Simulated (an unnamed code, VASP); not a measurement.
# Cross-check of TiSnGe2As4SeS (1T-SnSSe under TiGe2As4, AA') between VASP and the unnamed code, part 2 of 2

Wanted: the spread between two codes on one cell, functional and k mesh. The structure shown is the end of the unnamed-code relaxation below.

VASP 6.6.1 and the unnamed code.

So far: The structure; the unnamed code: relaxation, PBE with D3(BJ); VASP: single point, PBE with D3(BJ).

## (3) VASP: single point, PBE with D3(BJ) (continued)

Level of this step: PBE with D3(BJ), no spin polarisation; plane waves and PAW (Se, Sn_d, S, As, Ge_d, Ti_sv) (VASP).

Numbers of over 12 decimals in the logs are rounded to 6 here.

From OUTCAR (step 3):

```text
ion  position               nearest neighbor table
   1  0.667  0.333  0.353-   2 2.70   2 2.70   2 2.70
   2  0.000  0.000  0.380-   3 2.61   3 2.61   3 2.61   1 2.70   1 2.70   1 2.70
   3  0.333  0.667  0.405-   2 2.61   2 2.61   2 2.61
   4  0.333  0.667  0.466-   8 2.45   8 2.45   8 2.45
   5  0.000  0.000  0.526-   8 2.43  10 2.59  10 2.59  10 2.59   6 2.88
   6  0.000  0.000  0.574-   9 2.43  10 2.59  10 2.59  10 2.59   5 2.88
   7  0.333  0.667  0.634-   9 2.45   9 2.45   9 2.45
   8  0.000  0.000  0.485-   5 2.43   4 2.45   4 2.45   4 2.45
   9  0.000  0.000  0.615-   6 2.43   7 2.45   7 2.45   7 2.45
  10  0.333  0.667  0.550-   5 2.59   5 2.59   5 2.59   6 2.59   6 2.59   6 2.59

  LATTYP: Found a hexagonal cell.
 ALAT       =     3.7360989130
 C/A-ratio  =    15.9961190256

 Subroutine GETGRP returns: Found  6 space group operations
 (whereof  6 operations were pure point group operations)

The static configuration has the point symmetry C_3v.

 Found     19 irreducible k-points:

   k-points           NKPTS =     19   k-points in BZ     NKDIM =     19   number of bands    NBANDS=     53

   dimension x,y,z NGX =    28 NGY =   28 NGZ =  400
   dimension x,y,z NGXF=    56 NGYF=   56 NGZF=  800

   ENCUT  =  410.0 eV  30.13 Ry    5.49 a.u.   6.17  6.17 98.67*2*pi/ulx,y,z

   NELECT =      86.0000    total number of electrons

 k-points in reciprocal lattice and weights: Automatic mesh
   0.00000000  0.00000000  0.00000000       0.007
   0.08333333  0.00000000  0.00000000       0.042
   0.16666667  0.00000000  0.00000000       0.042
   0.25000000  0.00000000  0.00000000       0.042
   0.33333333 -0.00000000  0.00000000       0.042
   0.41666667  0.00000000  0.00000000       0.042
   0.50000000  0.00000000  0.00000000       0.021
   0.08333333  0.08333333  0.00000000       0.042
   0.16666667  0.08333333  0.00000000       0.083
[...]
0.33333333  0.25000000  0.00000000       0.083
   0.33333333  0.33333333  0.00000000       0.014

 dipolmoment           0.000000      0.000000     -0.002410 electrons x Angstroem

 average (electrostatic) potential at core
       1 -60.1815       2-109.6194       3 -93.6521       4 -56.2752       5 -55.8406
       6 -55.8457       7 -56.2819       8 -81.1362       9 -81.1484      10 -83.0107

 E-fermi :  -1.9873

 k-point     1 :       0.0000    0.0000    0.0000
  band No.  band energies     occupation
    ...
     37      -2.4782      1.99989
     38      -2.4612      1.99985
     39      -2.4612      1.99985
     40      -2.2833      1.99464
     41      -2.2833      1.99464
     42      -1.9199      0.41237
     43      -1.9199      0.41237
     44      -1.3162      0.00000
     45      -0.9391      0.00000
     46      -0.2020      0.00000
    ...

 k-point     2 :       0.0833    0.0000    0.0000
  band No.  band energies     occupation
    ...
     39      -2.6330      2.00000
     40      -2.5048      1.99994
     41      -2.4514      1.99981
     42      -2.0810      1.73378
     43      -2.0281      1.38603
     44      -1.1597      0.00000
     45      -0.7035      0.00000
     46       0.3128      0.00000
     47       0.3877      0.00000
     48       0.7926      0.00000
    ...

 k-point     3 :       0.1667    0.0000    0.0000
  band No.  band energies     occupation
    ...
     39      -2.9201      2.00000
     40      -2.7662      2.00000
     41      -2.6725      2.00000
     42      -2.4047      1.99953
     43      -2.2830      1.99461
     44      -1.2430      0.00000
     45      -0.5006      0.00000
     46       0.1445      0.00000
     47       0.2053      0.00000
     48       0.8049      0.00000
    ...

 Edisp (eV)   -3.21460

  Total      -0.07756    -0.07756     0.07202     0.00000     0.00000     0.00000
  in kB      -0.17202    -0.17202     0.15972     0.00000     0.00000     0.00000
  external pressure =       -0.06 kB  Pullay stress =        0.00 kB

  energy-cutoff  :      410.00
  volume of cell :      722.44
      direct lattice vectors                 reciprocal lattice vectors
     3.736098913  0.000000000  0.000000000     0.267658866  0.154532919  0.000000000
    -1.868049457  3.235556570  0.000000000     0.000000000  0.309065837  0.000000000
     0.000000000  0.000000000 59.763082904     0.000000000  0.000000000  0.016732738

 POSITION                                       TOTAL-FORCE (eV/Angst)
 -----------------------------------------------------------------------------------
      1.86805      1.07852     21.10310         0.000000      0.000000     -0.012990
      0.00000      0.00000     22.72610         0.000000      0.000000      0.014040
      0.00000      2.15704     24.19604         0.000000     -0.000000     -0.001250
      0.00000      2.15704     27.84781         0.000000      0.000000     -0.036252
      0.00000      0.00000     31.43444         0.000000      0.000000     -0.000872
      0.00000      0.00000     34.31426        -0.000000      0.000000     -0.000334
      0.00000      2.15704     37.89985         0.000000      0.000000      0.036150
      0.00000      0.00000     29.00214        -0.000000      0.000000      0.013564
      0.00000      0.00000     36.74328        -0.000000     -0.000000     -0.012279
      0.00000      2.15704     32.87265        -0.000000      0.000000      0.000223
 -----------------------------------------------------------------------------------
    total drift:                               -0.000001      0.000002      0.000937

  FREE ENERGIE OF THE ION-ELECTRON SYSTEM (eV)
  ---------------------------------------------------
  free  energy   TOTEN  =       -52.4483166564 eV

  energy  without entropy=      -52.4366498160  energy(sigma->0) =      -52.44248324

 vacuum level on the upper side and lower side of the slab         3.094         3.130

 total charge
# of ion       s       p       d       tot
------------------------------------------
    1        1.484   2.323   0.027   3.834
    2        1.043   1.014  10.115  12.172
    3        1.366   2.320   0.000   3.686
    4        1.278   1.454   0.037   2.770
    5        1.227   1.570   0.036   2.833
    6        1.226   1.570   0.037   2.833
    7        1.274   1.459   0.037   2.770
    8        1.130   1.189  10.053  12.372
    9        1.130   1.190  10.053  12.372
   10        2.174   6.135   1.890  10.200
--------------------------------------------------
tot         13.332  20.223  32.286  65.842

[... 3 further parts left out ...]
```

## (4) Comparison

Known differences besides the potentials themselves: the unnamed code cuts the interaction across the vacuum, VASP repeats the sheet with a dipole correction (LDIPOL); the data sets hold 136 valence electrons in the unnamed code (on its default PAW (the set named soft_2) files) and 86 in VASP; the cutoff is 420 eV in the unnamed code and 410 eV in VASP. Total energies have different zeros and are not compared.

The largest component of a force difference here is 36 meV/Å. Where the cell holds vacuum, a pressure given here is an average over it and none of the material.

## (5) Summary of results

- r.m.s. force difference (single point, PBE with D3(BJ)): 11 meV/Å

What this shows: The r.m.s. force difference is 11 meV/Å (single point, PBE with D3(BJ)), within the 12 meV/Å picked in this series as the mark of a large difference. The data sets hold unlike numbers of valence electrons (136 in the unnamed code and 86 in VASP), so part of the differences may come from the potentials. How closely two codes agree says nothing of how well the functional describes the real material.

Wall times of the underlying runs (TiSnGe2As4SeS, 10 atoms, k-mesh 12×12×1), on shared hosts:

| program | run | level | cutoff | hardware | wall time |
| --- | --- | --- | --- | --- | --- |
| VASP | SCF | PBE+D3(BJ) | 410 eV | 2 MPI ranks of Intel Xeon at 2.80GHz (Skylake/Cascade Lake) | not given |
| unnamed code | cell relaxation | PBE-D3(BJ) | 420 eV | 4 threads of Arm Neoverse V1 | 9.1 min |

[Lines on the potential files, build, host, timing and source positions are cut from VASP's logs without a mark.]

[Logs are printed without paths, hosts, clocks, repeated set-up lines and the standing remarks that a program may print on its own settings, such as how far it seeks lower states.]

[Hosts, paths, dates, database ids (printed as entryN), source tags and the programs' standing remarks are cut or masked in the printed files.]

[VASP runs that did not converge can be left out without a line of their own.]
